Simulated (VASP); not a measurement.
# LuBe (Pm-3m) in VASP: notebook, part 2 of 2

VASP 6.6.1. Earlier steps stand in the parts before.

### Step 4. Single point, PBE (species swapped into the MgNi type (Pm-3m, No. 221))

INCAR reads:

```
SYSTEM = LuBe
  PREC = Accurate
  ENCUT = 520
  EDIFF = 1E-6
  ISMEAR = 0
  SIGMA = 0.1
  LREAL = .FALSE.
  LASPH = .TRUE.
  NELM = 80
  ALGO = Normal
  ISIF = 2
  LWAVE = .FALSE.
  LCHARG = .FALSE.
  GGA = PE
  NBANDS = 20
```

KPOINTS reads:

```
regular mesh
0
G
  6 6 6
  0 0 0
```

POSCAR reads:

```
LuBe
1.0
    3.1403784600      0.0000000000      0.0000000000
    0.0000000000      3.1403784600      0.0000000000
    0.0000000000      0.0000000000      3.1403784600
Lu Be
1 1
Direct
    0.0000000000      0.0000000000      0.0000000000
    0.5000000000      0.5000000000      0.5000000000
```

Potentials or basis: VASP PAW PBE potentials, release 64 (Lu, Be).

Started as:

```bash
$ cat potpaw_PBE.64/Lu/POTCAR potpaw_PBE.64/Be/POTCAR > POTCAR
$ mpirun -np 1 vasp_std > vasp.out
```

OUTCAR:

```text
SYSTEM = LuBe
   PREC = Accurate
   ENCUT = 520
   EDIFF = 1E-6
   ISMEAR = 0
   LREAL = .FALSE.
   LASPH = .TRUE.
   NELM = 80
   ISIF = 2
   GGA = PE

 ion  position               nearest neighbor table
   1  0.000  0.000  0.000-   2 2.72   2 2.72   2 2.72   2 2.72   2 2.72   2 2.72   2 2.72   2 2.72

   2  0.500  0.500  0.500-   1 2.72   1 2.72   1 2.72   1 2.72   1 2.72   1 2.72   1 2.72   1 2.72

  LATTYP: Found a simple cubic cell.
 ALAT       =     3.1403784600

  Lattice vectors:

 A1 = (   3.1403784600,   0.0000000000,   0.0000000000)
 A2 = (   0.0000000000,   3.1403784600,   0.0000000000)
 A3 = (   0.0000000000,   0.0000000000,   3.1403784600)

Analysis of symmetry for initial positions (statically):
=====================================================================
 Subroutine PRICEL returns:
 Original cell was already a primitive cell.

 Routine SETGRP: Setting up the symmetry group for a
 simple cubic supercell.

 Subroutine GETGRP returns: Found 48 space group operations
 (whereof 48 operations were pure point group operations)
 out of a pool of 48 trial point group operations.

The static configuration has the point symmetry O_h .

Analysis of symmetry for dynamics (positions and initial velocities):
=====================================================================
 Subroutine PRICEL returns:
 Original cell was already a primitive cell.

 Routine SETGRP: Setting up the symmetry group for a
 simple cubic supercell.

 Subroutine GETGRP returns: Found 48 space group operations
 (whereof 48 operations were pure point group operations)
 out of a pool of 48 trial point group operations.

The dynamic configuration has the point symmetry O_h .

 Subroutine INISYM returns: Found 48 space group operations
 (whereof 48 operations are pure point group operations),
 and found     1 'primitive' translations

----------------------------------------------------------------------------------------

                                     Primitive cell

[... 104 lines left out ...]
     AMIX     =   0.40;   BMIX     =  1.00
     AMIX_MAG =   1.60;   BMIX_MAG =  1.00
  volume/ion in A,a.u.               =      15.49       104.50
  Fermi-wavevector in a.u.,A,eV,Ry     =   1.563918  2.955377 33.277685  2.445841
  Thomas-Fermi vector in A             =   2.666619
   LORBIT       =      0    0 simple, 1 ext, 2 COOP (PROOUT), +10 PAW based schemes
   GGA     = PE    functional components
   LHFCALC =     F    Hartree Fock is set to
   AEXX    =    0.0000 exact exchange contribution
   IVDW    =     0    specifies the selected vdW correction
   LEPSILON=     F    determine dielectric tensor
   LRPA    =     F    only Hartree local field effects (RPA)
 non-spin polarized calculation
 Gauss-broadening in eV      SIGMA  =   0.10
  energy-cutoff  :      520.00
  volume of cell :       30.97
 maximum number of plane-waves:       847
 NGX is ok and might be reduce to    24
   NGX = 11   NGY = 11   NGZ = 11

 number of electron      26.9999983 magnetization

 Free energy of the ion-electron system (eV)
  ---------------------------------------------------
  ext. energy  EPLUGINS =         0.00000000
  ---------------------------------------------------
  free energy    TOTEN  =        -7.92186074 eV

  energy without entropy =       -7.90957285  energy(sigma->0) =       -7.91571680

 E-fermi :   3.7817     XC(G=0): -11.5738

 val. band max:        3.7790405142   @ k =   0.1667   0.1667   0.1667
 cond. band min:       3.7947825235   @ k =   0.1667   0.0000   0.0000
 fundamental gap:      0.0157420093
 Fermi energy:         3.7816819016

 k-point     1 :       0.0000    0.0000    0.0000
  band No.  band energies     occupation
      1     -51.6577      2.00000
      2     -22.0933      2.00000
      3     -22.0933      2.00000
      4     -22.0933      2.00000
      5      -3.8708      2.00000
      6      -0.5387      2.00000
[... 449 lines left out ...]
     19      13.2677      0.00000
     20      13.2677      0.00000

------------------------ aborting loop because EDIFF is reached ----------------------------------------

  FORCE on cell =-STRESS in cart. coord.  units (eV):
  Direction    XX          YY          ZZ          XY          YZ          ZX
  --------------------------------------------------------------------------------------
  -------------------------------------------------------------------------------------
  Total        3.0481321      3.0481321      3.0481321     -0.0000000     -0.0000000      0.0000000
  in kB      157.6879098    157.6879098    157.6879098     -0.0000000     -0.0000000      0.0000000
  external PRESSURE =     157.6879098 kB  Pullay stress =       0.0000000 kB

 VOLUME and BASIS-vectors are now :
 -----------------------------------------------------------------------------
  energy-cutoff  :      520.00
  volume of cell :       30.97
      direct lattice vectors                 reciprocal lattice vectors
     3.140378460  0.000000000  0.000000000     0.318432957  0.000000000  0.000000000
     0.000000000  3.140378460  0.000000000     0.000000000  0.318432957  0.000000000
     0.000000000  0.000000000  3.140378460     0.000000000  0.000000000  0.318432957

 POSITION                                       TOTAL-FORCE (eV/Angst)
 -----------------------------------------------------------------------------------
      0.00000      0.00000      0.00000         0.000000      0.000000      0.000000
      1.57019      1.57019      1.57019         0.000000      0.000000      0.000000
 -----------------------------------------------------------------------------------
    total drift:                                0.000000      0.000000      0.000000

  FREE ENERGIE OF THE ION-ELECTRON SYSTEM (eV)
  ---------------------------------------------------
  free  energy   TOTEN  =        -7.9218607414 eV

  energy  without entropy=       -7.9095728501  energy(sigma->0) =       -7.91571680
```

OSZICAR:

```text
N       E                     dE             d eps       ncg     rms          rms(c)
DAV:   1     0.919048989599E+02    0.91905E+02   -0.10901E+04  1040   0.442E+03
DAV:   2    -0.106878064542E+01   -0.92974E+02   -0.90404E+02   832   0.388E+02
DAV:   3    -0.811188198835E+01   -0.70431E+01   -0.69714E+01   928   0.777E+01
DAV:   4    -0.836814772873E+01   -0.25627E+00   -0.25538E+00  1116   0.136E+01
DAV:   5    -0.837574867257E+01   -0.76009E-02   -0.75961E-02  1016   0.194E+00    0.501E+00
DAV:   6    -0.796587441139E+01    0.40987E+00   -0.11805E+00  1292   0.337E+01    0.203E+00
DAV:   7    -0.792355284626E+01    0.42322E-01   -0.18792E-01  1156   0.462E+00    0.600E-01
DAV:   8    -0.792126995713E+01    0.22829E-02   -0.16322E-02  1264   0.929E-01    0.150E-01
DAV:   9    -0.792175266791E+01   -0.48271E-03   -0.15416E-03  1280   0.195E-01    0.660E-02
DAV:  10    -0.792186413564E+01   -0.11147E-03   -0.30064E-04  1364   0.219E-01    0.195E-02
DAV:  11    -0.792186080826E+01    0.33274E-05   -0.15490E-05  1092   0.685E-02    0.110E-03
DAV:  12    -0.792186074135E+01    0.66904E-07   -0.79914E-07   740   0.674E-03
   1 F= -.79218607E+01 E0= -.79157168E+01  d E =-.122879E-01
```

It took 6.8 s on 1 thread of Intel Xeon Platinum 8488C (Sapphire Rapids), shared host; peak memory 0.14 GiB.

Results:

| Quantity | Value |
| --- | --- |
| Free energy | -7.9219 eV |
| Pressure | 15.8 GPa |
| Band gap on the k mesh | none (metal or under the smearing width) |

Caveat: so large a pressure means that the cell lies far from this level's equilibrium, or that cutoff or potentials fall short. The run has no spin-orbit coupling, so splittings on Lu are missing.

### Step 5. Overview

| task | cell | k mesh | cutoff (eV) | gap on the mesh (eV) | pressure (GPa) |
| --- | --- | --- | --- | --- | --- |
| single point | species swapped into the MgNi type (Pm-3m, No. 221) | 16 × 16 × 16 | 520 | none | 0.2 |
| relaxation of cell and atoms | relaxed from: species swapped into the MgNi type (Pm-3m, No. 221) | 16 × 16 × 16 | 600 | none | 0.1 |
| single point | species swapped into the MgNi type (Pm-3m, No. 221) | 6 × 6 × 6 | 520 | none | 15.8 |

Alike in all rows: level PBE; potentials or basis VASP PAW PBE potentials, release 64 (Lu, Be); no spin polarisation; smearing gaussian 0.1 eV.

Caveats: so large a pressure means that the cell lies far from this level's equilibrium, or that cutoff or potentials fall short (some runs).

Absolute energies hang on the potentials; compare differences alone.
